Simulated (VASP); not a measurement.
All values below come from PBE GGA, VASP's PBE PAW potentials (set 64) (plane waves; VASP).

VASP input:

KPOINTS:
```
Automatic mesh
0
Gamma
4 4 4
0 0 0
```

INCAR:
```
ALGO=Normal
EDIFF=1E-6
ENCUT=520
GGA=PE
ISMEAR=0
LASPH=.TRUE.
LCHARG=.FALSE.
LMAXMIX=4
LREAL=.FALSE.
LWAVE=.TRUE.
NELM=100
PREC=Accurate
SIGMA=0.05
SYSTEM=Ag2O
```

File POSCAR:
```
Ag2O
1
    4.8110627671     0.0000000000     0.0000000000
    0.0000000000     4.8110627671     0.0000000000
    0.0000000000     0.0000000000     4.8110627671
Ag O
4 2
Direct
  0.7500000000   0.2500000000   0.7500000000
  0.2500000000   0.7500000000   0.7500000000
  0.7500000000   0.7500000000   0.2500000000
  0.2500000000   0.2500000000   0.2500000000
  0.0000000000   0.0000000000   0.0000000000
  0.5000000000   0.5000000000   0.5000000000
```

POTCAR, in this order: Ag O (PBE.64 set). Program: vasp_std.

Output of the run:

File OSZICAR:
```
       N       E                     dE             d eps       ncg     rms          rms(c)
DAV:   1     0.383727288824E+03    0.38373E+03   -0.28670E+04   660   0.162E+03
DAV:   2    -0.244527621344E+01   -0.38617E+03   -0.37539E+03   719   0.358E+02
DAV:   3    -0.252215878131E+02   -0.22776E+02   -0.22527E+02   743   0.851E+01
DAV:   4    -0.255438084608E+02   -0.32222E+00   -0.32103E+00   717   0.106E+01
DAV:   5    -0.255475459625E+02   -0.37375E-02   -0.37358E-02   746   0.108E+00    0.197E+01
DAV:   6    -0.218325415271E+02    0.37150E+01   -0.26060E+01   811   0.361E+01    0.117E+01
DAV:   7    -0.214832106425E+02    0.34933E+00   -0.25287E+00   772   0.126E+01    0.831E+00
DAV:   8    -0.215598796372E+02   -0.76669E-01   -0.13365E+00   693   0.634E+00    0.374E+00
DAV:   9    -0.214602928958E+02    0.99587E-01   -0.31562E-01   773   0.336E+00    0.773E-01
DAV:  10    -0.214593610607E+02    0.93184E-03   -0.22624E-02   676   0.868E-01    0.261E-01
DAV:  11    -0.214592756761E+02    0.85385E-04   -0.61996E-04   778   0.140E-01    0.160E-01
DAV:  12    -0.214592631661E+02    0.12510E-04   -0.18782E-04   679   0.899E-02    0.263E-02
DAV:  13    -0.214592542440E+02    0.89221E-05   -0.66201E-05   873   0.551E-02    0.111E-02
DAV:  14    -0.214592543353E+02   -0.91278E-07   -0.55011E-06   631   0.154E-02
   1 F= -.21459254E+02 E0= -.21458616E+02  d E =-.127733E-02
```

### OUTCAR
```
------------------------ aborting loop because EDIFF is reached ----------------------------------------
  FORCE on cell =-STRESS in cart. coord.  units (eV):
  Direction    XX          YY          ZZ          XY          YZ          ZX
  --------------------------------------------------------------------------------------
  Total        0.0112039      0.0112039      0.0112039     -0.0000000     -0.0000000     -0.0000000
  in kB        0.1611963      0.1611963      0.1611963     -0.0000000     -0.0000000     -0.0000000
  external PRESSURE =       0.1611963 kB  Pullay stress =       0.0000000 kB
  volume of cell :      111.36
      direct lattice vectors                 reciprocal lattice vectors
     4.811062767  0.000000000  0.000000000     0.207854283  0.000000000  0.000000000
     0.000000000  4.811062767  0.000000000     0.000000000  0.207854283  0.000000000
     0.000000000  0.000000000  4.811062767     0.000000000  0.000000000  0.207854283
  FREE ENERGIE OF THE ION-ELECTRON SYSTEM (eV)
  ---------------------------------------------------
  free  energy   TOTEN  =       -21.4592543353 eV

  energy  without entropy=      -21.4579770065  energy(sigma->0) =      -21.45861567
```
(Selected blocks of OUTCAR.)

The compound is Ag2O in the cuprite structure. It was relaxed first, which changed the volume by +5 %. The k-mesh is coarse (spacing up to 0.33 per Å, 2π included), so the numbers may not be converged in it.
